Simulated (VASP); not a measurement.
# MoSe$_{2}$ (space group P-6m2): computed properties

The numbers are results of PBEsol GGA, VASP's PBE PAW potentials (set 64) (plane waves; VASP 6.6.1), not measurements.

```yaml
space_group: P-6m2 (187)
cell: a = b = 3.2689 Å, c = 7.2546 Å, α = β = 90.00°, γ = 120.00°
volume_per_atom: 22.38 Å³/atom
band gap (over mesh and band path): 1.31 eV
smallest direct gap (over mesh and band path): 1.56 eV
band_edge_character: indirect, H to K-Γ at 0.44
density: 6.28 g/cm³
optical Γ-point spectrum: 167 (×2), 242, 287 (×2), 353 cm⁻¹
```

Space group P-6m2 (No. 187); a = b = 3.269 Å, c = 7.255 Å, α = β = 90.00°, γ = 120.00°

```
atom  site  symmetry       x       y       z
----  ----  --------  ------  ------  ------
Mo      1a      -6m2  0.0000  0.0000  0.0000
Se      2h       3m.  0.3333  0.6667  0.2296
```

Without a dispersion term in the relaxation, distances and binding between the weakly bound layers, chains or molecules are unreliable, and so is what depends on them.

The structure comes from a computed database's MoSe2 entry (P-6m2); how it stands against other phases isn't given here. It was relaxed first, which changed the volume by -60 %. Symmetry was kept, so distortions that lower it aren't found.
